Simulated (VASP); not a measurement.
# BW (F-43m) in VASP: notebook

The runs below take BW through relaxation of cell and atoms, single point, with r2SCAN.

Everything below comes from runs of VASP 6.6.1. Logs are shortened: lines on timing, memory, paths and dates and some standing lists are left out, and cuts for length are marked.

**1. The crystal as given**

Symmetry: F-43m, No. 216, cubic system. The conventional cell has a = 4.445 Å, b = 4.445 Å, c = 4.445 Å, α = 90.00°, β = 90.00°, γ = 90.00°. B (site symmetry -43m) is surrounded by 4 W at 1.92 Å. W (site symmetry -43m) is surrounded by 4 B at 1.92 Å.

The cell was built by a generator and needn't be a form met in nature.

**2. Relaxation of cell and atoms, r2SCAN**

Input file POSCAR:

```
BW
1.0
    0.0000000000      2.2224543064      2.2224543064
    2.2224543064      0.0000000000      2.2224543064
    2.2224543064      2.2224543064      0.0000000000
B W
1 1
Direct
    0.0000000000      0.0000000000      0.0000000000
    0.7500000000      0.7500000000      0.7500000000
```

Input file INCAR.step1:

```
ALGO = Normal ; EDIFF = 1E-4
ENCUT = 600 ; GGA = PE
ISMEAR = 0 ; LASPH = T
LCHARG = F ; LREAL = F
LWAVE = T ; NELM = 60
PREC = Accurate ; SIGMA = 0.1
```

Input file INCAR.step2:

```
ALGO = Normal ; EDIFF = 1E-7
EDIFFG = -0.04 ; ENCUT = 600
IBRION = 2 ; ISIF = 3
ISMEAR = 0 ; ISTART = 1
LASPH = T ; LCHARG = F
LMIXTAU = T ; LREAL = F
LWAVE = F ; METAGGA = R2SCAN
NELM = 60 ; NSW = 90
PREC = Accurate ; SIGMA = 0.1
```

Input file KPOINTS:

```
k-points
0
Gamma
  6 6 6
```

Potentials or basis: VASP PAW PBE potentials, release 64 (B, W_sv).

Started as:

```sh
$ cat potpaw_PBE.64/B/POTCAR potpaw_PBE.64/W_sv/POTCAR > POTCAR
$ cp INCAR.step1 INCAR
$ mpirun -np 1 vasp_std > vasp.out
$ cp INCAR.step2 INCAR
$ mpirun -np 1 vasp_std > vasp.out
```

OUTCAR:

```text
EDIFF = 1E-7
   EDIFFG = -0.04
   ENCUT = 600
   IBRION = 2
   ISIF = 3
   ISMEAR = 0
   ISTART = 1
   LASPH = T
   LREAL = F
   METAGGA = R2SCAN
   NELM = 60
   NSW = 90
   PREC = Accurate

 ion  position               nearest neighbor table
   1  0.000  0.000  0.000-   2 1.92   2 1.92   2 1.92   2 1.92
   2  0.750  0.750  0.750-   1 1.92   1 1.92   1 1.92   1 1.92

  LATTYP: Found a face centered cubic cell.
 ALAT       =     4.4449086128

  Lattice vectors:

 A1 = (   0.0000000000,   2.2224543064,   2.2224543064)
 A2 = (   2.2224543064,   0.0000000000,   2.2224543064)
 A3 = (   2.2224543064,   2.2224543064,   0.0000000000)

Analysis of symmetry for initial positions (statically):
=====================================================================
 Subroutine PRICEL returns:
 Original cell was already a primitive cell.

 Routine SETGRP: Setting up the symmetry group for a
 face centered cubic supercell.

 Subroutine GETGRP returns: Found 24 space group operations
 (whereof 24 operations were pure point group operations)
 out of a pool of 48 trial point group operations.

The static configuration has the point symmetry T_d .

Analysis of symmetry for dynamics (positions and initial velocities):
=====================================================================
 Subroutine PRICEL returns:
 Original cell was already a primitive cell.

 Routine SETGRP: Setting up the symmetry group for a
 face centered cubic supercell.

 Subroutine GETGRP returns: Found 24 space group operations
 (whereof 24 operations were pure point group operations)
 out of a pool of 48 trial point group operations.

The dynamic configuration has the point symmetry T_d .

 Subroutine INISYM returns: Found 24 space group operations
 (whereof 24 operations are pure point group operations),
 and found     1 'primitive' translations

----------------------------------------------------------------------------------------

                                     Primitive cell

  volume of cell :      21.9548

  direct lattice vectors                    reciprocal lattice vectors
     0.000000000  2.222454306  2.222454306    -0.224976504  0.224976504  0.224976504
     2.222454306  0.000000000  2.222454306     0.224976504 -0.224976504  0.224976504
     2.222454306  2.222454306  0.000000000     0.224976504  0.224976504 -0.224976504

  length of vectors
     3.143025022  3.143025022  3.143025022     0.389670735  0.389670735  0.389670735

  position of ions in fractional coordinates (direct lattice)
     0.000000000  0.000000000  0.000000000
     0.750000000  0.750000000  0.750000000

  ion indices of the primitive-cell ions
   primitive index   ion index
                 1           1
                 2           2

----------------------------------------------------------------------------------------

 KPOINTS: k-points

Automatic generation of k-mesh.
 Grid dimensions read from file:
 generate k-points for:    6    6    6

 Generating k-lattice:

  Cartesian coordinates                     Fractional coordinates (reciprocal lattice)
    -0.037496084  0.037496084  0.037496084     0.166666667  0.000000000  0.000000000
     0.037496084 -0.037496084  0.037496084     0.000000000  0.166666667  0.000000000
     0.037496084  0.037496084 -0.037496084     0.000000000  0.000000000  0.166666667

  Length of vectors
     0.064945123  0.064945123  0.064945123

  Shift w.r.t. Gamma in fractional coordinates (k-lattice)
     0.000000000  0.000000000  0.000000000

 Subroutine IBZKPT returns following result:
 ===========================================

 Found     16 irreducible k-points:

 Following reciprocal coordinates:
            Coordinates               Weight
  0.000000  0.000000  0.000000      1.000000
  0.166667  0.000000  0.000000      8.000000
  0.333333  0.000000  0.000000      8.000000
  0.500000  0.000000  0.000000      4.000000
  0.166667  0.166667  0.000000      6.000000
  0.333333  0.166667  0.000000     24.000000
[... 8 lines left out ...]
 -0.333333  0.333333  0.166667     24.000000
 -0.333333  0.500000  0.166667     12.000000
   k-points           NKPTS =     16   k-points in BZ     NKDIM =     16   number of bands    NBANDS=     12
   number of dos      NEDOS =    301   number of ions     NIONS =      2
   total plane-waves  NPLWV =  21952
   dimension x,y,z NGX =    28 NGY =   28 NGZ =   28
   dimension x,y,z NGXF=    56 NGYF=   56 NGZF=   56
   ions per type =               1   1
   NGX,Y,Z   is equivalent  to a cutoff of  14.81, 14.81, 14.81 a.u.
   NGXF,Y,Z  is equivalent  to a cutoff of  29.62, 29.62, 29.62 a.u.
 SYSTEM =  unknown system
   PREC   = accura    normal or accurate (medium, high low for compatibility)
   ISTART =      1    job   : 0-new  1-cont  2-samecut
   ICHARG =      0    charge: 1-file 2-atom 10-const
   ISPIN  =      1    spin polarized calculation?
   LNONCOLLINEAR =      F non collinear calculations
   LSORBIT =      F    spin-orbit coupling
   LASPH  =      T    aspherical Exc in radial PAW
   ENCUT  =  600.0 eV  44.10 Ry    6.64 a.u.   6.28  6.28  6.28*2*pi/ulx,y,z
   NELM   =     60;   NELMIN=  2; NELMDL=  0     # of ELM steps
   EDIFF  = 0.1E-06   stopping-criterion for ELM
   LREAL  =      F    real-space projection
   EDIFFG = -.4E-01   stopping-criterion for IOM
   NSW    =     90    number of steps for IOM
   IBRION =      2    ionic relax: 0-MD 1-quasi-New 2-CG
   NFREE  =      1    steps in history (QN), initial steepest desc. (CG)
   ISIF   =      3    stress and relaxation
   ISYM   =      2    0-nonsym 1-usesym 2-fastsym
   POTIM  = 0.5000    time-step for ionic-motion
   TEBEG  =    0.0;   TEEND  =   0.0 temperature during run
   PSTRESS=    0.0 pullay stress
   NELECT =      17.0000    total number of electrons
   NUPDOWN=      -1.0000    fix difference up-down
   EMIN   =  10.00;   EMAX   =-10.00  energy-range for DOS
   EFERMI =   0.00;   METHOD = LEGACY
   ISMEAR =     0;   SIGMA  =   0.10  broadening in eV -4-tet -1-fermi 0-gaus
   EFERMI_NEDOS =   21; number of points for ismear=-14 and -15
   IALGO  =     38    algorithm
   IMIX   =      4    mixing-type and parameters
     AMIX     =   0.40;   BMIX     =  1.00
     AMIX_MAG =   1.60;   BMIX_MAG =  1.00
  volume/ion in A,a.u.               =      10.98        74.08
  Fermi-wavevector in a.u.,A,eV,Ry     =   1.503309  2.840842 30.748328  2.259938
  Thomas-Fermi vector in A             =   2.614436
   LORBIT       =      0    0 simple, 1 ext, 2 COOP (PROOUT), +10 PAW based schemes
   METAGGA = R2SCAN    functional components
   LHFCALC =     F    Hartree Fock is set to
   AEXX    =    0.0000 exact exchange contribution
   IVDW    =     0    specifies the selected vdW correction
   LEPSILON=     F    determine dielectric tensor
   LRPA    =     F    only Hartree local field effects (RPA)
 conjugate gradient relaxation of ions
 non-spin polarized calculation
 Gauss-broadening in eV      SIGMA  =   0.10
  energy-cutoff  :      600.00
  volume of cell :       21.95
 maximum number of plane-waves:       754
 NGX is ok and might be reduce to    28
   NGX = 13   NGY = 13   NGZ = 13

--------------------------------------- Ionic step        1  -------------------------------------------

 number of electron      16.9999999 magnetization

 Free energy of the ion-electron system (eV)
  ---------------------------------------------------
  ext. energy  EPLUGINS =         0.00000000
  ---------------------------------------------------
  free energy    TOTEN  =       -55.66505026 eV

  energy without entropy =      -55.66202401  energy(sigma->0) =      -55.66353714

------------------------ aborting loop because EDIFF is reached ----------------------------------------

  FORCE on cell =-STRESS in cart. coord.  units (eV):
  Direction    XX          YY          ZZ          XY          YZ          ZX
  --------------------------------------------------------------------------------------
  -------------------------------------------------------------------------------------
  Total       10.6101340     10.6101340     10.6101340      0.0000000     -0.0000000     -0.0000000
  in kB      774.2887213    774.2887213    774.2887213      0.0000000     -0.0000000     -0.0000000
  external PRESSURE =     774.2887213 kB  Pullay stress =       0.0000000 kB
[... 21 lines left out ...]
  energy  without entropy=      -55.6620240145  energy(sigma->0) =      -55.66353714

--------------------------------------- Ionic step        2  -------------------------------------------

 number of electron      16.9999998 magnetization

 E-fermi :   3.0835     XC(G=0): -10.4192

 val. band max:        3.0685264734   @ k =  -0.3333   0.5000   0.1667
 cond. band min:       3.0871304797   @ k =   0.5000   0.3333   0.1667
 fundamental gap:      0.0186040063
 Fermi energy:         3.0834936029

 k-point     1 :       0.0000    0.0000    0.0000
  band No.  band energies     occupation
      1     -73.6813      2.00000
      2     -37.0655      2.00000
      3     -37.0655      2.00000
      4     -37.0655      2.00000
      5      -5.3412      2.00000
      6       0.6776      2.00000
      7       0.6776      2.00000
      8       0.6776      2.00000
      9       3.5245      0.00000
     10       3.5245      0.00000
     11       8.2881      0.00000
     12      10.2864      0.00000
[... 328 lines left out ...]
  energy  without entropy=      -56.8633937365  energy(sigma->0) =      -56.87028702

--------------------------------------- Ionic step        5  -------------------------------------------

 number of electron      16.9999998 magnetization

 Free energy of the ion-electron system (eV)
  ---------------------------------------------------
  ext. energy  EPLUGINS =         0.00000000
  ---------------------------------------------------
  free energy    TOTEN  =       -56.87803452 eV

  energy without entropy =      -56.86446665  energy(sigma->0) =      -56.87125058

 E-fermi :   6.8233     XC(G=0): -12.6875

 val. band max:        6.7975025271   @ k =   0.5000   0.3333   0.0000
 cond. band min:       6.9449674226   @ k =  -0.1667   0.1667   0.0000
 fundamental gap:      0.1474648954
 Fermi energy:         6.8233368572

 k-point     1 :       0.0000    0.0000    0.0000
  band No.  band energies     occupation
      1     -69.1201      2.00000
      2     -32.6018      2.00000
      3     -32.6018      2.00000
      4     -32.6018      2.00000
      5      -3.7378      2.00000
      6       3.1242      2.00000
      7       3.1242      2.00000
      8       3.1242      2.00000
      9       7.6762      0.00000
     10       7.6762      0.00000
     11      14.2876      0.00000
     12      17.0862      0.00000
[... 252 lines left out ...]
  FREE ENERGIE OF THE ION-ELECTRON SYSTEM (eV)
  ---------------------------------------------------
  free  energy   TOTEN  =       -56.8780345155 eV

  energy  without entropy=      -56.8644666536  energy(sigma->0) =      -56.87125058

 reached required accuracy - stopping structural energy minimisation
```

It took 100 s on 1 thread of Intel Xeon Platinum 8488C (Sapphire Rapids), shared host; peak memory 0.17 GiB.

What came out:

| Quantity | Value |
| --- | --- |
| Free energy | -56.8780 eV |
| Relaxed volume | 14.05 Å³/atom |
| Relaxed cell | a = 3.413 Å, b = 3.413 Å, c = 3.413 Å, α = 60.00°, β = 60.00°, γ = 60.00° |
| Space group after relaxing (to 0.05 Å) | F-43m (No. 216) |
| Energy gained by relaxing | 606.5 meV/atom |
| Ionic steps | 5 |
| Pressure after relaxing | 0.0 GPa |
| Band gap on the k mesh | none (metal or under the smearing width) |

The path:
```tsv
step	energy change (eV)	largest force (eV/Å)	pressure (GPa)	volume (Å³)
1	0.0000	0.0000	77.43	21.95
2	1.2403	0.0000	-35.31	43.49
3	-1.1986	0.0000	-5.36	28.94
4	-1.2121	0.0000	-1.37	28.31
5	-1.2130	0.0000	0.03	28.10
```

Final structure:
```yaml
crystal:
  lattice:
    - [0.00000, 2.41306, 2.41306]
    - [2.41306, 0.00000, 2.41306]
    - [2.41306, 2.41306, 0.00000]
  atoms:
    - { symbol: B, position: [0.00000, 0.00000, 0.00000] }
    - { symbol: W, position: [0.75000, 0.75000, 0.75000] }
```

Caveat: the k mesh is coarse (spacing up to 0.41 Å⁻¹), so the values aren't converged; the volume moved by over 15 % at a fixed basis, so the end points are rough; the PAW data sets were made with another functional, which shifts forces and pressure a little. Spin-orbit coupling is left out, which matters for the levels of W.

**3. Single point, r2SCAN**

This run uses another cell than the first one, of 14.07 Å³/atom, 1.282 times its volume.

Input file POSCAR:

```
BW
1.0
    0.0000000000      2.4140860965      2.4140860965
    2.4140860965      0.0000000000      2.4140860965
    2.4140860965      2.4140860965      0.0000000000
B W
1 1
Direct
    0.0000000000      0.0000000000      0.0000000000
    0.2500000000      0.2500000000      0.2500000000
```

Input file INCAR.step1:

```
SYSTEM = BW
  PREC = Accurate
  ENCUT = 520
  ISMEAR = 0
  SIGMA = 0.1
  LREAL = .False.
  LASPH = .True.
  NELM = 100
  NBANDS = 16
  GGA = PE
  ALGO = Normal
  EDIFF = 1E-4
  LWAVE = .True.
  LCHARG = .False.
```

Input file INCAR.step2:

```
SYSTEM = BW
  PREC = Accurate
  ENCUT = 520
  EDIFF = 1E-6
  ISMEAR = 0
  SIGMA = 0.1
  LREAL = .False.
  LASPH = .True.
  NELM = 100
  ALGO = Normal
  ISIF = 2
  LWAVE = .False.
  LCHARG = .False.
  METAGGA = R2SCAN
  LMIXTAU = .True.
  NBANDS = 16
  ISTART = 1
```

Input file KPOINTS:

```
regular mesh
0
Gamma
  20 20 20
  0 0 0
```

Potentials or basis: VASP PAW PBE potentials, release 64 (B, W_sv).

Started as:

```sh
$ cat potpaw_PBE.64/B/POTCAR potpaw_PBE.64/W_sv/POTCAR > POTCAR
$ cp INCAR.step1 INCAR
$ mpirun -np 1 vasp_std > vasp.out
$ cp INCAR.step2 INCAR
$ mpirun -np 1 vasp_std > vasp.out
```

OUTCAR:

```text
SYSTEM = BW
   PREC = Accurate
   ENCUT = 520
   EDIFF = 1E-6
   ISMEAR = 0
   LREAL = .False.
   LASPH = .True.
   NELM = 100
   ISIF = 2
   METAGGA = R2SCAN
   ISTART = 1

 ion  position               nearest neighbor table
   1  0.000  0.000  0.000-   2 2.09   2 2.09   2 2.09   2 2.09
   2  0.250  0.250  0.250-   1 2.09   1 2.09   1 2.09   1 2.09

  LATTYP: Found a face centered cubic cell.
 ALAT       =     4.8281721930

  Lattice vectors:

 A1 = (   0.0000000000,   2.4140860965,   2.4140860965)
 A2 = (   2.4140860965,   0.0000000000,   2.4140860965)
 A3 = (   2.4140860965,   2.4140860965,   0.0000000000)

Analysis of symmetry for initial positions (statically):
=====================================================================
 Subroutine PRICEL returns:
 Original cell was already a primitive cell.

 Routine SETGRP: Setting up the symmetry group for a
 face centered cubic supercell.

 Subroutine GETGRP returns: Found 24 space group operations
 (whereof 24 operations were pure point group operations)
 out of a pool of 48 trial point group operations.

The static configuration has the point symmetry T_d .

Analysis of symmetry for dynamics (positions and initial velocities):
[... 157 lines left out ...]
  free energy    TOTEN  =       -56.87195836 eV

  energy without entropy =      -56.86444067  energy(sigma->0) =      -56.86819951

 E-fermi :   6.8607     XC(G=0): -12.6862

 val. band max:        6.8604212864   @ k =   0.5000   0.3000   0.1000
 cond. band min:       6.8644992800   @ k =  -0.2000   0.2500   0.0500
 fundamental gap:      0.0040779936
 Fermi energy:         6.8606974633

 k-point     1 :       0.0000    0.0000    0.0000
  band No.  band energies     occupation
      1     -69.2229      2.00000
      2     -32.6944      2.00000
      3     -32.6944      2.00000
      4     -32.6944      2.00000
      5      -3.7299      2.00000
      6       3.1078      2.00000
[... 433 lines left out ...]
      3     -32.7303      2.00000
      4     -32.7230      2.00000
      5      -1.5382      2.00000
      6       2.7455      2.00000
[... 8 lines left out ...]
     15      20.0389      0.00000
     16      23.0620      0.00000

 [... further k-points ...]
[... 5 lines left out ...]
  --------------------------------------------------------------------------------------
  -------------------------------------------------------------------------------------
  Total        0.0817673      0.0817673      0.0817673      0.0000000      0.0000000     -0.0000000
  in kB        4.6558839      4.6558839      4.6558839      0.0000000      0.0000000     -0.0000000
  external PRESSURE =       4.6558839 kB  Pullay stress =       0.0000000 kB

 VOLUME and BASIS-vectors are now :
 -----------------------------------------------------------------------------
  energy-cutoff  :      520.00
  volume of cell :       28.14
      direct lattice vectors                 reciprocal lattice vectors
     0.000000000  2.414086097  2.414086097    -0.207117717  0.207117717  0.207117717
     2.414086097  0.000000000  2.414086097     0.207117717 -0.207117717  0.207117717
     2.414086097  2.414086097  0.000000000     0.207117717  0.207117717 -0.207117717

 POSITION                                       TOTAL-FORCE (eV/Angst)
 -----------------------------------------------------------------------------------
      0.00000      0.00000      0.00000        -0.000000     -0.000000     -0.000000
      1.20704      1.20704      1.20704         0.000000      0.000000      0.000000
 -----------------------------------------------------------------------------------
    total drift:                                0.000000      0.000000      0.000000

  FREE ENERGIE OF THE ION-ELECTRON SYSTEM (eV)
  ---------------------------------------------------
  free  energy   TOTEN  =       -56.8719583578 eV

  energy  without entropy=      -56.8644406659  energy(sigma->0) =      -56.86819951
```

OUTCAR.step1:

```text
SYSTEM = BW
   PREC = Accurate
   ENCUT = 520
   ISMEAR = 0
   LREAL = .False.
   LASPH = .True.
[... 679 lines left out ...]
      0.00000      0.00000      0.00000        -0.000000     -0.000000     -0.000000
      1.20704      1.20704      1.20704         0.000000      0.000000      0.000000
 -----------------------------------------------------------------------------------
    total drift:                                0.000001      0.000001      0.000001

  FREE ENERGIE OF THE ION-ELECTRON SYSTEM (eV)
  ---------------------------------------------------
  free  energy   TOTEN  =       -17.8304861232 eV

  energy  without entropy=      -17.8213786721  energy(sigma->0) =      -17.82593240
```

Run time: 6.1 min. Hardware: 1 thread of Intel Xeon 6975P-C, shared host; peak memory 0.26 GiB.

What came out:

- Free energy: -56.8720 eV
- Pressure: 0.5 GPa
- Band gap on the k mesh: none (metal or under the smearing width)

Levels at points of the mesh, in eV from the Fermi level:
| k point | band 4 | band 5 | band 6 | band 7 | band 8 | band 9 | band 10 | band 11 | band 12 | band 13 |
| --- | --- | --- | --- | --- | --- | --- | --- | --- | --- | --- |
| (0.00, 0.00, 0.00) | -39.56 | -10.59 | -3.75 | -3.75 | -3.75 | 0.77 | 0.77 | 7.42 | 10.21 | 10.21 |
| (0.50, 0.00, 0.00) | -39.59 | -8.00 | -3.75 | -3.07 | -3.07 | 1.61 | 1.61 | 2.38 | 7.11 | 7.11 |
| (0.50, 0.50, 0.00) | -39.64 | -6.87 | -5.59 | -1.01 | -0.42 | -0.42 | 2.24 | 3.16 | 3.66 | 3.66 |

Caveat: the PAW data sets were made with another functional, which shifts forces and pressure a little. Spin-orbit coupling is left out, which matters for the levels of W.
